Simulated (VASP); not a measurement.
Hf2NF2, 5 atoms in the cell. The cell holds a slab with vacuum, 5 atoms: a = 3.084 Å, b = 3.084 Å, c = 34.000 Å, α = 90.00°, β = 90.00°, γ = 120.00°. The cell was built by a generator and needn't be a form met in nature.

```yaml
Program: VASP 6.6.1
Task: single point
Functional: PBE
Dispersion: D3(BJ)
Potentials_or_basis: VASP PAW PBE potentials, release 64 (Hf_pv, N, F)
Cutoff: 520 eV
k_mesh: 15 × 15 × 1
Occupations: gaussian, width 0.1 eV
Spin: no spin polarisation
Dipole_correction: yes
Further_INCAR_settings: ALGO = Fast; EDIFF = 1e-06; NBANDS = 28
```

Potentials or basis: VASP PAW PBE potentials, release 64 (Hf_pv, N, F).

Launch:

```sh
$ cat potpaw_PBE.64/Hf_pv/POTCAR potpaw_PBE.64/N/POTCAR potpaw_PBE.64/F/POTCAR > POTCAR
$ mpirun -np 1 vasp_std > vasp.out
```

Hardware: 1 thread of Intel(R) Xeon(R) Platinum 8559C (Emerald Rapids), on a shared host.

Question: How long does it take, and how much memory?

Answer: Wall time 2.7 min on 1 thread of Intel(R) Xeon(R) Platinum 8559C (Emerald Rapids), with other jobs on the host, peak memory 0.49 GiB. Counts: scf iterations 24, k points 27.
